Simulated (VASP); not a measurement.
Method: PBE GGA with D3 dispersion (Becke-Johnson damping), VASP's PBE PAW potentials (set 64) (plane waves; VASP).

VASP input:

**KPOINTS**
```
Automatic
0
gamma
5 5 1
0 0 0
```

**POSCAR**
```
MoS2 on Ir
1
    5.4732800000     0.0000000000     0.0000000000
   -2.7366400000     4.7400000000     0.0000000000
    0.0000000000     0.0000000000    27.7244750000
Ir Mo S
16 3 6
Direct
  0.0000000000   1.0000000000   0.2872804237
  0.3365378254   0.1749234756   0.3623904357
  0.1628540713   0.3382391550   0.4401446023
  0.0000000000   1.0000000000   0.5149929190
  0.9943978578   0.4986597716   0.2851945678
  0.3333330000   0.6666670000   0.3596975214
  0.1753860837   0.8371459287   0.4401446023
  0.0026991233   0.5184560809   0.5194253538
  0.5042619139   0.0056021422   0.2851945678
  0.8250765244   0.1616153498   0.3623904357
  0.6666670000   0.3333330000   0.4436217891
  0.5157569576   0.9973008767   0.5194253538
  0.5013402284   0.4957380861   0.2851945678
  0.8383846502   0.6634621746   0.3623904357
  0.6617608450   0.8246139163   0.4401446023
  0.4815439191   0.4842430424   0.5194253538
  0.3301728216   0.0004128265   0.6537906669
  0.6702400049   0.6698271784   0.6537906669
  0.9995871735   0.3297599951   0.6537906669
  0.3403274114   0.3403954288   0.7107736125
  0.3408257550   0.3414426058   0.5923318767
  0.6596045712   0.9999319826   0.7107736125
  0.6585573942   0.9993831491   0.5923318767
  0.0000680174   0.6596725886   0.7107736125
  0.0006168509   0.6591742450   0.5923318767
```

INCAR:
```
ALGO  =  Normal
DIPOL  =  0.5 0.5 0.5
EDIFF  =  1E-6
ENCUT  =  350
GGA  =  PE
IDIPOL  =  3
ISMEAR  =  1
IVDW  =  12
LASPH  =  T
LCHARG  =  F
LDIPOL  =  T
LMAXMIX  =  6
LORBIT  =  11
LREAL  =  Auto
LVHAR  =  T
LWAVE  =  F
NELM  =  100
NELMIN  =  4
PREC  =  Normal
SIGMA  =  0.1
SYMPREC  =  1E-4
SYSTEM  =  MoS2 on Ir
```

POTCAR, in this order: Ir Mo S (PBE.64 set). Program: vasp_std. Read from the step before: WAVECAR.

What VASP printed:

### OSZICAR
```
       N       E                     dE             d eps       ncg     rms          rms(c)
DAV:   1    -0.198773891701E+03   -0.19877E+03   -0.16313E-01  2264   0.215E+00    0.225E+00
DAV:   2    -0.216881415432E+03   -0.18108E+02   -0.29001E+01  2304   0.359E+01    0.442E+01
DAV:   3    -0.198794381076E+03    0.18087E+02   -0.42411E+01  2216   0.298E+01    0.521E+00
DAV:   4    -0.198729702357E+03    0.64679E-01   -0.25241E+00  1896   0.498E+00    0.161E+00
DAV:   5    -0.198699748088E+03    0.29954E-01   -0.22587E-01  1664   0.242E+00    0.529E-01
DAV:   6    -0.198706025995E+03   -0.62779E-02   -0.50923E-02  1704   0.967E-01    0.434E-01
DAV:   7    -0.198702493781E+03    0.35322E-02   -0.13109E-02  1696   0.707E-01    0.197E-01
DAV:   8    -0.198702517562E+03   -0.23781E-04   -0.14188E-03  1592   0.154E-01    0.163E-01
DAV:   9    -0.198702485430E+03    0.32132E-04   -0.30214E-04  1864   0.944E-02    0.113E-01
DAV:  10    -0.198702463015E+03    0.22415E-04   -0.25872E-04  1880   0.102E-01    0.933E-02
DAV:  11    -0.198702447336E+03    0.15679E-04   -0.12522E-04  1880   0.644E-02    0.674E-02
DAV:  12    -0.198702437662E+03    0.96734E-05   -0.21484E-05  1880   0.286E-02    0.574E-02
DAV:  13    -0.198702434291E+03    0.33717E-05   -0.95158E-06  1448   0.175E-02    0.470E-02
DAV:  14    -0.198702428701E+03    0.55892E-05   -0.52042E-06  1168   0.123E-02    0.380E-02
DAV:  15    -0.198702420536E+03    0.81656E-05   -0.49293E-06  1144   0.127E-02    0.315E-02
DAV:  16    -0.198702417062E+03    0.34743E-05   -0.29812E-06   984   0.745E-03    0.259E-02
DAV:  17    -0.198702416143E+03    0.91884E-06   -0.15350E-06   752   0.464E-03
   1 F= -.21246431E+03 E0= -.21246395E+03  d E =-.105647E-02
```

File OUTCAR:
```
------------------------ aborting loop because EDIFF is reached ----------------------------------------
 Edisp (eV)  -13.76189
  FORCE on cell =-STRESS in cart. coord.  units (eV):
  Direction    XX          YY          ZZ          XY          YZ          ZX
  --------------------------------------------------------------------------------------
  Total     -11.40830   -11.40831    22.89175     0.00000     0.00000    -0.00000
  in kB     -25.41221   -25.41221    50.99178     0.00000     0.00000    -0.00000
  external pressure =        0.06 kB  Pullay stress =        0.00 kB
  volume of cell :      719.27
      direct lattice vectors                 reciprocal lattice vectors
     5.473280000  0.000000000  0.000000000     0.182705800  0.105485232  0.000000000
    -2.736640000  4.740000000  0.000000000     0.000000000  0.210970464  0.000000000
     0.000000000  0.000000000 27.724475000     0.000000000  0.000000000  0.036069213
 POSITION                                       TOTAL-FORCE (eV/Angst)
 -----------------------------------------------------------------------------------
      0.00000      0.00000      7.96470        -0.000000      0.000000     -1.230016
      1.36326      0.82914     10.04708         0.121623     -0.415095      0.589537
     -0.03429      1.60325     12.20278        -0.159811     -0.294789     -0.613826
      0.00000      0.00000     14.27791        -0.000000      0.000000      0.850990
      4.07797      2.36365      7.90687         0.341184      0.047095     -0.814238
     -0.00000      3.16000      9.97242        -0.000000      0.000000      1.356716
     -1.33103      3.96807     12.20278        -0.175389      0.285794     -0.613826
     -1.40405      2.45748     14.40080         0.324355     -0.551984     -1.179979
      2.74464      0.02655      7.90687        -0.129807     -0.319021     -0.814238
      4.07359      0.76606     10.04708         0.298671      0.312876      0.589537
      2.73664      1.58000     12.29918        -0.000000      0.000000     -2.027153
      0.09363      4.72721     14.40080        -0.640210     -0.004908     -1.179979
      1.38732      2.34980      7.90687        -0.211377      0.271927     -0.814238
      2.77306      3.14481     10.04708        -0.420294      0.102219      0.589537
      1.36533      3.90867     12.20278         0.335200      0.008994     -0.613826
      1.31043      2.29531     14.40080         0.315854      0.556892     -1.179979
      1.80600      0.00196     18.12600         0.220435     -0.027611     -0.785745
      1.83534      3.17498     18.12600        -0.134129     -0.177097     -0.785745
      4.56859      1.56306     18.12600        -0.086306      0.204708     -0.785745
      0.93117      1.61347     19.70583        -0.142100     -0.253682     -0.492833
      0.93103      1.61844     16.42209        -0.288322     -0.545326      3.646905
      0.87375      4.73968     19.70583         0.290745      0.003779     -0.492833
      0.86952      4.73708     16.42209         0.616427      0.022969      3.646905
     -1.80491      3.12685     19.70583        -0.148645      0.249903     -0.492833
     -1.80055      3.12449     16.42209        -0.328105      0.522357      3.646905
 -----------------------------------------------------------------------------------
    total drift:                                0.000002      0.000012      0.029742
  FREE ENERGIE OF THE ION-ELECTRON SYSTEM (eV)
  ---------------------------------------------------
  free  energy   TOTEN  =      -212.4643060351 eV

  energy  without entropy=     -212.4632495667  energy(sigma->0) =     -212.46395388

 total charge

# of ion       s       p       d       tot
------------------------------------------
    1        0.674   0.598   6.933   8.206
    2        0.676   0.753   6.979   8.408
    3        0.679   0.749   6.982   8.410
    4        0.657   0.628   7.082   8.368
    5        0.673   0.588   6.937   8.198
    6        0.681   0.758   6.983   8.422
    7        0.679   0.749   6.982   8.410
    8        0.689   0.749   7.118   8.555
    9        0.673   0.588   6.937   8.198
   10        0.676   0.753   6.979   8.408
   11        0.679   0.743   6.992   8.413
   12        0.689   0.749   7.118   8.555
   13        0.673   0.588   6.937   8.198
   14        0.676   0.753   6.979   8.408
   15        0.679   0.749   6.982   8.410
   16        0.689   0.749   7.118   8.555
   17        0.393   0.546   4.377   5.317
   18        0.393   0.546   4.377   5.317
   19        0.393   0.546   4.377   5.317
   20        1.365   2.321   0.000   3.686
   21        1.340   2.334   0.000   3.673
   22        1.365   2.321   0.000   3.686
   23        1.340   2.334   0.000   3.673
   24        1.365   2.321   0.000   3.686
   25        1.340   2.334   0.000   3.673
--------------------------------------------------
tot         20.133  26.846 125.170 172.148
```
(Selected blocks of OUTCAR.)

This is a single-point run: the electronic loop converged, but the atoms were not relaxed at this level. Forces reach 3.7 eV/Å, largest on the S atoms facing the Ir, so the energy is not that of the equilibrium interface.

The cell is a stack of two materials on one in-plane lattice.
